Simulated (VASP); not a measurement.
Level of theory: vdW-DF-cx, VASP's PBE PAW potentials (set 64) (plane waves; VASP).

Input for VASP

KPOINTS:
```
k-points along high-symmetry lines
10
Line-mode
Reciprocal
  0.000000   0.000000   0.000000 ! GAMMA
 -0.000000   0.500000   0.000000 ! M

 -0.000000   0.500000   0.000000 ! M
 -0.333333   0.666667   0.000000 ! K

 -0.333333   0.666667   0.000000 ! K
  0.000000   0.000000   0.000000 ! GAMMA

  0.000000   0.000000   0.000000 ! GAMMA
  0.000000   0.000000   0.500000 ! A

  0.000000   0.000000   0.500000 ! A
 -0.000000   0.500000   0.500000 ! L

 -0.000000   0.500000   0.500000 ! L
 -0.333333   0.666667   0.500000 ! H

 -0.333333   0.666667   0.500000 ! H
  0.000000   0.000000   0.500000 ! A

 -0.000000   0.500000   0.500000 ! L
 -0.000000   0.500000   0.000000 ! M

 -0.333333   0.666667   0.500000 ! H
 -0.333333   0.666667   0.000000 ! K
```

### POSCAR
```
Ho
3.5492780
  0.5000000297  -0.8660254702   0.0000000000
  0.5000000297   0.8660254702   0.0000000000
  0.0000000000   0.0000000000   1.5351692128
Ho
2
Cartesian
  0.5000000297   0.2886757341   0.3837923032
  0.5000000297  -0.2886757341   1.1513769096
```

INCAR:
```
AGGAC = 0.0
EDIFF = 1E-7   # SCF stop (eV)
SIGMA = 0.05   # width (eV)
GGA = CX
LMAXMIX = 6   # l cut-off of mixed one-centre charges
ISMEAR = 0
SYSTEM = Ho
LUSE_VDW = .True.
LASPH = .True.   # aspherical one-centre terms
LREAL = .False.
ENCUT = 520
LCHARG = .False.
LORBIT = 11   # lm-projected
NELM = 100   # most electronic steps
PREC = Accurate
ALGO = Normal
ICHARG = 11   # fixed density
LWAVE = .False.
```

POTCAR, in this order: Ho_3 (PBE.64 set). Program: vasp_std. Read from the step before: CHGCAR.

What VASP printed:

**OSZICAR**
```
       N       E                     dE             d eps       ncg     rms          rms(c)
DAV:   1     0.946783261734E+02    0.94678E+02   -0.83211E+03  2668   0.130E+03
DAV:   2     0.655887629084E+00   -0.94022E+02   -0.92197E+02  3307   0.547E+02
DAV:   3    -0.452131814987E+01   -0.51772E+01   -0.48977E+01  3849   0.980E+01
DAV:   4    -0.470003786771E+01   -0.17872E+00   -0.17242E+00  4031   0.116E+01
DAV:   5    -0.470367931554E+01   -0.36414E-02   -0.35942E-02  3864   0.199E+00
DAV:   6    -0.470379580525E+01   -0.11649E-03   -0.11635E-03  3943   0.280E-01
DAV:   7    -0.470379983084E+01   -0.40256E-05   -0.40249E-05  3850   0.514E-02
DAV:   8    -0.470380002658E+01   -0.19574E-06   -0.19583E-06  3492   0.796E-03
DAV:   9    -0.470380003642E+01   -0.98330E-08   -0.98599E-08  2537   0.191E-03
   1 F= -.47038000E+01 E0= -.47010665E+01  d E =-.546717E-02
```

### OUTCAR
```
 val. band max:        3.1739010868   @ k =   0.0000   0.3889   0.0000

 cond. band min:       3.2009206340   @ k =   0.0000   0.5000   0.5000



 k-point     1 :       0.0000    0.0000    0.0000
  band No.  band energies     occupation
      1     -21.1578      2.00000
      2     -20.5268      2.00000
      3     -20.5268      2.00000
      4     -20.3940      2.00000
      5     -20.3940      2.00000
      6     -20.3269      2.00000
      7      -2.2869      2.00000
      8       0.8442      2.00000
      9       4.5942      0.00000
     10       4.9853      0.00000
     11       4.9865      0.00000
     12       5.5960      0.00000
     13       5.7874      0.00000

 k-point     2 :       0.0000    0.0556    0.0000
  band No.  band energies     occupation
      1     -21.1504      2.00000
      2     -20.5409      2.00000
      3     -20.5319      2.00000
      4     -20.4092      2.00000
      5     -20.3955      2.00000
      6     -20.3307      2.00000
      7      -2.2096      2.00000
      8       0.9183      2.00000
      9       4.4899      0.00000
     10       4.7719      0.00000
     11       5.0585      0.00000
     12       5.6924      0.00000
     13       5.7677      0.00000

 k-point     3 :       0.0000    0.1111    0.0000
  band No.  band energies     occupation
      1     -21.1288      2.00000
      2     -20.5816      2.00000
      3     -20.5463      2.00000
      4     -20.4525      2.00000
      5     -20.4002      2.00000
      6     -20.3423      2.00000
      7      -1.9828      2.00000
      8       1.1304      2.00000
      9       4.2021      0.00000
     10       4.3684      0.00000
     11       5.2778      0.00000
     12       5.4499      0.00000
     13       5.8624      0.00000

 k-point     4 :       0.0000    0.1667    0.0000
  band No.  band energies     occupation
      1     -21.0941      2.00000
      2     -20.6441      2.00000
      3     -20.5677      2.00000
      4     -20.5172      2.00000
...
```

The 4f electrons are frozen in the core of the lanthanide potential, so 4f levels and their magnetism are missing. The run is not spin-polarized. Ho is a metal here: the printed "val. band max" and "cond. band min" are levels of partly filled bands on either side of the Fermi level, not the edges of a gap. The density is held fixed in this step, so its total energy and stress have no physical meaning.

The compound is Ho in the hcp structure. It was relaxed first.
